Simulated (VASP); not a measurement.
Consider the following.

```yaml
crystal:
  lattice:
    - [1.26212, -2.12885, 0.00000]
    - [1.26212, 2.12885, 0.00000]
    - [0.00000, 0.00000, 4.15811]
  atoms:
    - { symbol: Co, position: [0.33333, 0.66667, 0.25000], spin: 1.8 }
    - { symbol: Co, position: [0.67713, 0.34380, 0.75000], spin: 1.8 }
```

The numbers are results of PBE GGA, VASP's PBE PAW potentials (set 64) (plane waves; VASP), not measurements. Run with 400 eV cut-off, 15×15×8 Γ-centred mesh, first-order Methfessel-Paxton smearing of 0.10 eV, potentials Co.

**Question.** Which forces act on the atoms, in eV/Å?

**Answer.** 
```
atom      Fx      Fy     Fz
----  ------  ------  -----
Co1    0.050   0.055  0.000
Co2   -0.050  -0.055  0.000
```

**Question.** Give the stress tensor in GPa (positive for a compressed cell).

**Answer.** 
```
 -6.13   -0.39    0.00
 -0.39   -0.47    0.00
  0.00    0.00  -11.82
```
The pressure is its mean diagonal, -6.14 GPa.

The compound is Co in the hcp structure. The cell was not relaxed at this level, atoms are displaced from their ideal sites.
